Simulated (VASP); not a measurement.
```xyz
6
Lattice="4.0706 0.0000 0.0000 -2.0353 3.5253 0.0000 0.0000 0.0000 25.2329" Properties=species:S:1:pos:R:3 pbc="T T T"
Ge     2.0353     1.1751     9.7082
Ge     0.0000     0.0000     8.8773
Ge     0.0000     2.3502    13.0319
Ge     2.0353     1.1751    12.2010
Ge     0.0000     0.0000    16.3556
Ge     0.0000     2.3502    15.5246
```

These are PBE GGA, VASP's PBE PAW potentials (set 64) (plane waves; VASP 6.6.1) values and carry that method's errors. Settings: PREC = Normal, EDIFF = 1E-5, 400 eV cut-off, 8×8×1 Γ-centred mesh, first-order Methfessel-Paxton smearing of 0.10 eV, potentials Ge_d.

Question: The ions are relaxed. Predict the relaxed structure.

Answer: 
```xyz
6
Lattice="4.0706 0.0000 0.0000 -2.0353 3.5253 0.0000 0.0000 0.0000 25.2329" Properties=species:S:1:pos:R:3 pbc="T T T"
Ge     2.0353     1.1751     9.6383
Ge     0.0000     0.0000     8.8528
Ge     0.0000     2.3502    13.0218
Ge     2.0353     1.1751    12.2111
Ge     0.0000     0.0000    16.3800
Ge     0.0000     2.3502    15.5945
```

Question: How much energy does the relaxation gain?

Answer: The energy (σ→0) changes by -5.7 meV/atom, in 12 ionic steps.

```tsv
step	E(σ→0) (eV)	max force (eV/Å)	pressure (GPa)	volume (Å³)
1	-25.3095	0.493	0.03	362.10
2	-25.3330	0.211	0.05	362.10
3	-25.3359	0.101	0.04	362.10
4	-25.3360	0.095	0.05	362.10
5	-25.3379	0.056	0.03	362.10
6	-25.3386	0.065	0.03	362.10
7	-25.3397	0.067	0.01	362.10
8	-25.3410	0.081	-0.03	362.10
9	-25.3412	0.092	-0.02	362.10
10	-25.3429	0.037	-0.04	362.10
11	-25.3432	0.033	-0.08	362.10
12	-25.3436	0.007	-0.11	362.10
```

The cell is a thin slab with vacuum, built from Ge (diamond): (111) face.
